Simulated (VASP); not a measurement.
**Quasiparticle energies of SnSe2 in VASP**

Wanted: how far GW moves the Kohn-Sham levels of SnSe2. The cell is of the CdI2 type, one of the forms listed for this formula. The start is a cell from a database of measured crystal structures.

Calculated with VASP 6.6.1; PBE; plane waves and PAW (Sn_d_GW, Se_GW), in the first sound run; inputs show where later runs differ.

## Step 1: The starting structure

Symmetry: P-3m1, No. 164, trigonal system. The conventional cell has a = 3.811 Å, b = 3.811 Å, c = 6.136 Å, α = 90.00°, β = 90.00°, γ = 120.00°. Nearest to Sn lie 6 Se at 2.68 Å. Nearest to Se lie 3 Sn at 2.68 Å. Farther neighbours and most contacts between anions are not listed.

Coordinates:

```xyz
3
Lattice="3.8110 0.0000 0.0000 -1.9055 3.3004 0.0000 0.0000 0.0000 6.1360" Properties=species:S:1:pos:R:3 pbc="T T T"
Sn    0.0000    0.0000    0.0000
Se    0.0000    2.2003    1.5279
Se    1.9055    1.1001    4.6081
```

## Step 2: Ground state

The orbitals come from a self-consistent PBE run with a tight EDIFF and a narrow smearing. KPOINTS_OPT adds the bands along a path, which shows whether the mesh holds the band edges.

INCAR reads:

```
SYSTEM = SnSe2
PREC = Accurate
ENCUT = 330
EDIFF = 1E-08
NELM = 100
ISMEAR = 0
SIGMA = 0.01
LREAL = .FALSE.
ALGO = Normal
GGA = PE
NBANDS = 19
LORBIT = 11
LWAVE = .TRUE.
LCHARG = .FALSE.
KPAR = 8
```

POSCAR reads:

```
SnSe2
1.0
    3.8110000000      0.0000000000      0.0000000000
   -1.9055000000      3.3004228138      0.0000000000
    0.0000000000      0.0000000000      6.1360000000
Sn Se
1 2
Direct
    0.0000000000      0.0000000000      0.0000000000
    0.3333333333      0.6666666667      0.2490000000
    0.6666666667      0.3333333333      0.7510000000
```

KPOINTS reads:

```
Automatic mesh
0
Gamma
6 6 4
0 0 0
```

KPOINTS_OPT reads:

```
Line mode
12
Line-mode
Reciprocal
  0.00000000   0.00000000   0.00000000 GAMMA
  0.50000000   0.00000000   0.00000000 M

  0.50000000   0.00000000   0.00000000 M
  0.33333333   0.33333333   0.00000000 K

  0.33333333   0.33333333   0.00000000 K
  0.00000000   0.00000000   0.00000000 GAMMA

  0.00000000   0.00000000   0.00000000 GAMMA
  0.00000000   0.00000000   0.50000000 A

  0.00000000   0.00000000   0.50000000 A
  0.50000000   0.00000000   0.50000000 L

  0.50000000   0.00000000   0.50000000 L
  0.33333333   0.33333333   0.50000000 H

  0.33333333   0.33333333   0.50000000 H
  0.00000000   0.00000000   0.50000000 A

  0.50000000   0.00000000   0.50000000 L
  0.50000000   0.00000000   0.00000000 M

  0.33333333   0.33333333   0.00000000 K
  0.33333333   0.33333333   0.50000000 H
```

PAW data sets: Sn_d_GW and Se_GW (PBE family, release 64).

Command:

```sh
mpirun -np 8 vasp_std
```

The program printed:

```text
[banner, memory and clock lines left out]
running    8 mpi-ranks, on    1 nodes
 distrk:  each k-point on    1 cores,    8 groups
 distr:  one band on    1 cores,    1 groups

 POSCAR found type information on POSCAR SnSe
 POSCAR found :  2 types and       3 ions
|                                                                             |
|           W    W    AA    RRRRR   N    N  II  N    N   GGGG   !!!           |
|           W    W   A  A   R    R  NN   N  II  NN   N  G    G  !!!           |
|           W    W  A    A  R    R  N N  N  II  N N  N  G       !!!           |
|           W WW W  AAAAAA  RRRRR   N  N N  II  N  N N  G  GGG   !            |
|           WW  WW  A    A  R   R   N   NN  II  N   NN  G    G                |
|           W    W  A    A  R    R  N    N  II  N    N   GGGG   !!!           |
|                                                                             |
|     For optimal performance we recommend to set                             |
|       NCORE = 2 up to number-of-cores-per-socket                            |
|     NCORE specifies how many cores store one orbital (NPAR=cpu/NCORE).      |
|     This setting can greatly improve the performance of VASP for DFT.       |
|     The default, NCORE=1 might be grossly inefficient on modern             |
|     multi-core architectures or massively parallel machines. Do your        |
|     Unfortunately you need to use the default for GW and RPA                |
|     calculations (for HF NCORE is supported but not extensively tested      |
|     yet).                                                                   |
|                                                                             |

 LDA part: xc-table for (Slater+PW92), standard interpolation
 POSCAR, INCAR and KPOINTS ok, starting setup
 FFT: planning ... GRIDC
 FFT: planning ... GRID_SOFT
 FFT: planning ... GRID
 WAVECAR not read
 entering main loop
       N       E                     dE             d eps       ncg     rms          rms(c)
DAV:   1     0.149429431867E+03    0.14943E+03   -0.87036E+03  1302   0.440E+03
DAV:   2     0.191932243714E+01   -0.14751E+03   -0.14191E+03  1532   0.736E+02
DAV:   3    -0.116855537959E+02   -0.13605E+02   -0.13513E+02  1482   0.119E+02
DAV:   4    -0.120063182853E+02   -0.32076E+00   -0.32016E+00  1413   0.156E+01
DAV:   5    -0.120232330920E+02   -0.16915E-01   -0.16911E-01  1580   0.334E+00    0.766E+00
DAV:   6    -0.117555705313E+02    0.26766E+00   -0.51945E-01  1456   0.256E+01    0.469E+00
DAV:   7    -0.117314205667E+02    0.24150E-01   -0.20892E-01  1434   0.616E+00    0.146E+00
DAV:   8    -0.117307482106E+02    0.67236E-03   -0.19334E-02  1280   0.455E+00    0.120E-01
DAV:   9    -0.117305526520E+02    0.19556E-03   -0.32360E-03  1250   0.138E+00    0.385E-02
DAV:  10    -0.117306278145E+02   -0.75162E-04   -0.26504E-04  1170   0.140E-01    0.129E-02
DAV:  11    -0.117306373584E+02   -0.95439E-05   -0.24639E-05  1384   0.822E-02    0.675E-03
DAV:  12    -0.117306408297E+02   -0.34713E-05   -0.64712E-06  1138   0.403E-02    0.201E-03
DAV:  13    -0.117306410457E+02   -0.21597E-06   -0.52327E-07  1402   0.131E-02    0.754E-04
DAV:  14    -0.117306410494E+02   -0.37180E-08   -0.80646E-08  1202   0.208E-03
   1 F= -.11730641E+02 E0= -.11730641E+02  d E =-.840001E-69
 Start KPOINTS_OPT (optional k-point list driver)
k-point batch [1-24\108]
       N       E                     dE             ncg
DAV:   1    -0.942116292519E+03   -0.13416E+05     1230
DAV:   2    -0.466020297758E+04   -0.37181E+04     1576
DAV:   3    -0.500384865835E+04   -0.34365E+03     1482
DAV:   4    -0.501116575367E+04   -0.73171E+01     1402
DAV:   5    -0.501170130923E+04   -0.53556E+00     1648
DAV:   6    -0.501170356828E+04   -0.22590E-02     1387
DAV:   7    -0.501170360625E+04   -0.37974E-04     1440
DAV:   8    -0.501170360649E+04   -0.23801E-06     1394
DAV:   9    -0.501170360649E+04   -0.58753E-08     1002
[...]
k-point batch [97-108\108]
       N       E                     dE             ncg
DAV:   1     0.776877320107E+04   -0.93298E+04      612
DAV:   2     0.591575348470E+04   -0.18530E+04      749
DAV:   3     0.573817952418E+04   -0.17757E+03      774
DAV:   4     0.573471667904E+04   -0.34628E+01      736
DAV:   5     0.573450826368E+04   -0.20842E+00      792
DAV:   6     0.573450647192E+04   -0.17918E-02      714
DAV:   7     0.573450646103E+04   -0.10897E-04      776
DAV:   8     0.573450646091E+04   -0.11816E-06      660
DAV:   9     0.573450646090E+04   -0.20254E-08      560
 writing wavefunctions
```

Elapsed: 15 s, on 8 MPI ranks of Intel Xeon Platinum 8375C at 2.90GHz (Ice Lake), shared host; peak memory 1.5 GiB.

The logs omit lines about the potential files and the build; timing stands in the text.

From OUTCAR (step 2):

```text
ion  position               nearest neighbor table
   1  0.000  0.000  0.000-   2 2.68   3 2.68   2 2.68   3 2.68   3 2.68   2 2.68
   2  0.333  0.667  0.249-   1 2.68   1 2.68   1 2.68
   3  0.667  0.333  0.751-   1 2.68   1 2.68   1 2.68

  LATTYP: Found a hexagonal cell.
 ALAT       =     3.8110000000
 C/A-ratio  =     1.6100760955

 Subroutine GETGRP returns: Found 12 space group operations
 (whereof 12 operations were pure point group operations)

The static configuration has the point symmetry D_3d.

 Found     24 irreducible k-points:

   k-points           NKPTS =     24   k-points in BZ     NKDIM =     24   number of bands    NBANDS=     19

   dimension x,y,z NGX =    24 NGY =   24 NGZ =   36
   dimension x,y,z NGXF=    48 NGYF=   48 NGZF=   72

   ENCUT  =  330.0 eV  24.25 Ry    4.92 a.u.   5.64  5.64  9.09*2*pi/ulx,y,z

   NELECT =      26.0000    total number of electrons

 k-points in reciprocal lattice and weights: Automatic mesh
   0.00000000  0.00000000  0.00000000       0.007
   0.16666667 -0.00000000  0.00000000       0.042
   0.33333333  0.00000000  0.00000000       0.042
   0.50000000  0.00000000  0.00000000       0.021
   0.16666667  0.16666667  0.00000000       0.042
   0.33333333  0.16666667  0.00000000       0.083
   0.33333333  0.33333333  0.00000000       0.014
   0.00000000  0.00000000  0.25000000       0.014
   0.16666667 -0.00000000  0.25000000       0.042
[...]
0.33333333  0.16666667  0.50000000       0.083
   0.33333333  0.33333333  0.50000000       0.014

 average (electrostatic) potential at core
       1 -77.2137       2 -54.1782       3 -54.1782

 E-fermi :   3.4606

 k-point     1 :       0.0000    0.0000    0.0000
  band No.  band energies     occupation
    ...
      9       2.6387      2.00000
     10       2.6387      2.00000
     11       2.9481      2.00000
     12       2.9481      2.00000
     13       3.3386      2.00000
     14       4.4172      0.00000
     15       6.2751      0.00000
     16       7.9714      0.00000
     17       7.9714      0.00000
     18      11.4667      0.00000
    ...

 k-point     2 :       0.1667   -0.0000    0.0000
  band No.  band energies     occupation
    ...
      9       0.6380      2.00000
     10       1.7829      2.00000
     11       1.8148      2.00000
     12       3.2288      2.00000
     13       3.3052      2.00000
     14       5.6479      0.00000
     15       7.0243      0.00000
     16       8.1691      0.00000
     17       8.4583      0.00000
     18      10.5792      0.00000
    ...

 k-point     3 :       0.3333    0.0000    0.0000
  band No.  band energies     occupation
    ...
      9      -0.7496      2.00000
     10       0.4816      2.00000
     11       0.9732      2.00000
     12       2.7903      2.00000
     13       3.1301      2.00000
     14       4.8573      0.00000
     15       7.3197      0.00000
     16       8.8526      0.00000
     17       9.1471      0.00000
     18      10.0585      0.00000
    ...

  Total        2.2766696      2.2766696      2.9383764     -0.0000000     -0.0000000     -0.0000000
  in kB       47.2625030     47.2625030     60.9991989     -0.0000000     -0.0000000     -0.0000000
  external PRESSURE =      51.8414016 kB  Pullay stress =       0.0000000 kB

  energy-cutoff  :      330.00
  volume of cell :       77.18
      direct lattice vectors                 reciprocal lattice vectors
     3.811000000  0.000000000  0.000000000     0.262398321  0.151495741  0.000000000
    -1.905500000  3.300422814  0.000000000     0.000000000  0.302991482  0.000000000
     0.000000000  0.000000000  6.136000000     0.000000000  0.000000000  0.162972621

 POSITION                                       TOTAL-FORCE (eV/Angst)
 -----------------------------------------------------------------------------------
      0.00000      0.00000      0.00000         0.000000      0.000000      0.000000
     -0.00000      2.20028      1.52786         0.000000     -0.000000      0.791224
      1.90550      1.10014      4.60814        -0.000000      0.000000     -0.791224
 -----------------------------------------------------------------------------------
    total drift:                                0.000000      0.000000      0.000000

  FREE ENERGIE OF THE ION-ELECTRON SYSTEM (eV)
  ---------------------------------------------------
  free  energy   TOTEN  =       -11.7306410494 eV

  energy  without entropy=      -11.7306410494  energy(sigma->0) =      -11.73064105

 total charge
# of ion       s       p       d       f       tot
--------------------------------------------------
    1        1.007   1.000  10.183   0.040  12.230
    2        1.475   2.299   0.030   0.000   3.804
    3        1.475   2.299   0.030   0.000   3.804
--------------------------------------------------
tot          3.958   5.598  10.242   0.040  19.838

[... 3 further parts left out ...]
```

This step gave:

```yaml
free_energy_toten: -11.73 eV
fermi_energy: 3.461 eV
pressure: 5.184 GPa
least_gap_on_mesh_and_path: 0.7185 eV
least_direct_gap_on_mesh_and_path: 1.079 eV
```

The highest empty bands on the path are converged less tightly, to about 0.1 eV. The electronic bands at the labelled points (eV, zero at the valence-band top; v1 is the highest filled band, c1 the lowest empty one):

```tsv
point	v4	v3	v2	v1	c1	c2	c3	c4
Γ	-0.74	-0.43	-0.43	-0.04	1.04	2.90	4.59	4.59
0.55 of the way	-2.56	-2.15	-0.33	-0.19	1.81	3.95	5.42	5.81
M	-2.94	-2.72	-1.23	-0.34	1.11	3.75	5.41	5.44
0.45 of the way	-3.28	-2.90	-1.25	-1.20	1.50	5.04	5.19	6.35
K	-3.75	-3.39	-1.56	-1.56	1.39	6.61	6.61	7.18
0.45 of the way	-3.57	-1.64	-1.45	-0.27	2.08	5.07	5.35	5.78
Γ	-0.74	-0.43	-0.43	-0.04	1.04	2.90	4.59	4.59
0.45 of the way	-0.79	-0.79	-0.36	-0.36	1.81	2.90	4.47	4.47
A	-0.83	-0.83	-0.28	-0.28	2.40	2.87	4.32	4.32
0.45 of the way	-1.77	-1.72	-1.50	-0.42	1.81	4.41	5.50	5.76
L	-2.56	-2.03	-0.88	-0.73	0.83	4.21	4.80	5.80
0.45 of the way	-3.51	-2.68	-0.66	-0.48	1.61	4.61	5.39	5.48
H	-4.25	-3.76	-0.41	-0.41	2.51	4.70	4.70	6.20
0.55 of the way	-2.65	-1.80	-1.02	-0.81	2.21	4.43	5.81	5.86
A	-0.83	-0.83	-0.28	-0.28	2.40	2.87	4.32	4.32
jump to L	-2.56	-2.03	-0.88	-0.73	0.83	4.21	4.80	5.80
0.45 of the way	-2.64	-2.51	-0.81	-0.57	0.74	4.00	5.55	5.91
M	-2.94	-2.72	-1.23	-0.34	1.11	3.75	5.41	5.44
jump to K	-3.75	-3.39	-1.56	-1.56	1.39	6.61	6.61	7.22
0.45 of the way	-4.00	-3.56	-1.06	-1.06	1.83	5.69	5.69	6.77
H	-4.25	-3.76	-0.41	-0.41	2.51	4.70	4.70	6.20
```

Of the projections kept (Sn, Se), the largest for each band there; the rest of the weight can lie on other orbitals:

```tsv
point	v4	v3	v2	v1	c1	c2	c3	c4
Γ	Se 0.76	Se 0.90	Se 0.90	Se 0.87	Se 0.52	Sn 0.60	Sn 0.70	Sn 0.70
M	Se 0.77	Se 0.67	Se 0.86	Se 0.91	Se 0.53	Sn 0.58	Se 0.65	Sn 0.59
K	Se 0.69	Se 0.64	Se 0.91	Se 0.91	Se 0.53	Se 0.58	Se 0.58	Sn 0.51
Γ	Se 0.76	Se 0.90	Se 0.90	Se 0.87	Se 0.52	Sn 0.60	Sn 0.70	Sn 0.70
A	Se 0.78	Se 0.78	Se 0.90	Se 0.90	Se 0.54	Sn 0.64	Sn 0.73	Sn 0.73
L	Se 0.66	Se 0.74	Se 0.87	Se 0.91	Se 0.53	Se 0.65	Sn 0.65	Sn 0.50
```

The electronic bands as a text plot (rows in eV, shown from -7.5 to 4.3 only):

```
    4.1 |   +++             +        +   ++          +  +++
    3.6 | ++   +++                  +                 +    ++
    3.1 |+                   +++++++                   ++
    2.6 |                  +      +++         +++     +++       +
    2.1 |  ++           +++ +    +   +       +   +++++         +
    1.6 | +  +    ++++++        +     ++    +                ++
    1.1 |+    ++++           +++        ++ +               ++
    0.6 |                                 +              ++
    0.1 |***              *****
   -0.4 |*********      **  ************    ******    *** ***   *
   -0.9 |**   **  *    *   **********   *****    ***********  **
   -1.4 |  *    *******  **  *   *  ****              *     **
   -1.9 | * *       * ****  *     *********        ******
   -2.3 |  ****             *           *****     *  *   **
   -2.8 |     ******   *   *         *     *     * ***    ***
   -3.3 |   *     *****  **           *     *** * * *        **
   -3.8 |    *      ******             *     * * * *         ****
   -4.3 |     ******                    *     *****         *  **
   -4.8 |                                *****           ***
   -5.3 |                        ****                 ***
   -5.8 |                      **    **              *
   -6.3 |*****           ******        *           **
   -6.8 |     *         *               *         *
   -7.3 |      *********                 *********       ********
         Γ      M    K        Γ   A       L    H       A|L M|K  H
```

The cell has a gap of 0.718 eV on mesh and path and a pressure of +5.2 GPa, which holds the misfit of the given cell and coordinates with this functional, and any error of cutoff, mesh and data sets. Spin-orbit coupling is left out, which can shift or reorder these edges. Forces of up to 0.79 eV/Å remain in these settings.

## Step 3: Empty bands

The next step needs empty bands that the ground-state run didn't converge, so the Hamiltonian is diagonalised exactly for NBANDS bands, in a single step. LOPTICS writes the k-derivatives of the orbitals (WAVEDER), which give the long-wavelength limit of the screening.

INCAR reads:

```
SYSTEM = SnSe2
PREC = Accurate
ENCUT = 330
ISMEAR = 0
SIGMA = 0.01
LREAL = .FALSE.
GGA = PE
NBANDS = 176
ALGO = Exact
NELM = 1
LWAVE = .TRUE.
LCHARG = .FALSE.
LOPTICS = .TRUE.
NEDOS = 1000
CSHIFT = 0.1
```

POSCAR is that of step 2.

KPOINTS is that of step 2.

Command:

```sh
mpirun -np 8 vasp_std
```

The program printed:

```text
[banner, memory and clock lines left out]
running    8 mpi-ranks, on    1 nodes
 distrk:  each k-point on    8 cores,    1 groups
 distr:  one band on    1 cores,    8 groups

 POSCAR found type information on POSCAR SnSe
 POSCAR found :  2 types and       3 ions
 [... a notice as in an earlier step ...]

 LDA part: xc-table for (Slater+PW92), standard interpolation
 found WAVECAR, reading the header
  number of bands has changed, file:    19 present:   176
  trying to continue reading WAVECAR, but it might fail
 POSCAR, INCAR and KPOINTS ok, starting setup
 FFT: planning ... GRIDC
 FFT: planning ... GRID_SOFT
 FFT: planning ... GRID
 reading WAVECAR
 random initialization beyond band           19
 the WAVECAR file was read successfully
 initial charge from wavefunction
 entering main loop
       N       E                     dE             d eps       ncg     rms          rms(c)
DIA:   1    -0.117306410512E+02   -0.11731E+02    0.00000E+00     0   0.000E+00
   1 F= -.11730641E+02 E0= -.11730641E+02  d E =-.237318E-11
 writing wavefunctions
 optical routines
 imaginary and real dielectric function
 recalculating local potential from charge density
 direction            1
 direction            2
 direction            3
```

Elapsed: 24 s, on 8 MPI ranks; peak memory 1.7 GiB.

Parts of OUTCAR (step 3):

```text
The static configuration has the point symmetry D_3d.

 Found     24 irreducible k-points:

   k-points           NKPTS =     24   k-points in BZ     NKDIM =     24   number of bands    NBANDS=    176

   NELECT =      26.0000    total number of electrons

 E-fermi :   3.3794

 k-point     1 :       0.0000    0.0000    0.0000
  band No.  band energies     occupation
    ...
      9       2.6387      2.00000
     10       2.6387      2.00000
     11       2.9482      2.00000
     12       2.9482      2.00000
     13       3.3387      2.00000
     14       4.4173      0.00000
     15       6.2752      0.00000
     16       7.9715      0.00000
     17       7.9715      0.00000
     18      11.4666      0.00000
    ...

 k-point     2 :       0.1667   -0.0000    0.0000
  band No.  band energies     occupation
    ...
      9       0.6381      2.00000
     10       1.7829      2.00000
     11       1.8149      2.00000
     12       3.2289      2.00000
     13       3.3052      2.00000
     14       5.6479      0.00000
     15       7.0243      0.00000
     16       8.1691      0.00000
     17       8.4583      0.00000
     18      10.5792      0.00000
    ...

  Total        2.2783075      2.2783075      2.9388743      0.0000000      0.0000000      0.0000000
  in kB       47.2965040     47.2965040     61.0095354      0.0000000      0.0000000      0.0000000
  external PRESSURE =      51.8675145 kB  Pullay stress =       0.0000000 kB

 POSITION                                       TOTAL-FORCE (eV/Angst)
 -----------------------------------------------------------------------------------
      0.00000      0.00000      0.00000         0.000000      0.000000      0.000000
     -0.00000      2.20028      1.52786         0.000000      0.000000      0.791246
      1.90550      1.10014      4.60814        -0.000000     -0.000000     -0.791246
 -----------------------------------------------------------------------------------
    total drift:                                0.000000      0.000000      0.000000

  FREE ENERGIE OF THE ION-ELECTRON SYSTEM (eV)
  ---------------------------------------------------
  free  energy   TOTEN  =       -11.7306410512 eV

  energy  without entropy=      -11.7306410512  energy(sigma->0) =      -11.73064105

 plasma frequency squared (from intraband transitions) (eV^2)
  --------------------------------------------------------------------------------------
       0.000       0.000      -0.000
       0.000       0.000      -0.000
      -0.000      -0.000       0.000

[... 7 parts as in an earlier step ...]

[... 5 further parts left out ...]
```

The gap is read on the k-mesh alone, so it is an upper bound where the band edges lie off the mesh.

This step gave:

- gap on the k-mesh: 0.8093 eV
- least direct gap on the k-mesh: 1.079 eV

WAVECAR now holds 176 bands for 26 electrons. Its independent-particle dielectric tensor has xx, yy, zz = 13.3, 13.3, 12.3 on this mesh, which isn't tested for convergence in mesh or bands and lacks local fields.

(Continued in part 2 of 4.)

[Lines on the potential files, build, host, timing and source positions are cut from VASP's logs without a mark.]

[Logs are printed without paths, hosts, clocks, repeated set-up lines and the standing remarks that a program may print on its own settings, such as how far it seeks lower states.]

[Hosts, paths, dates, database ids (printed as entryN), source tags and the programs' standing remarks are cut or masked in the printed files.]

[Pressures printed for these runs are not shown converged in the cutoff: they can be off by several GPa and have the wrong sign.]

[In band tables of VASP the shares of atoms and orbitals are scaled to a sum of 1 inside the atoms' spheres.]
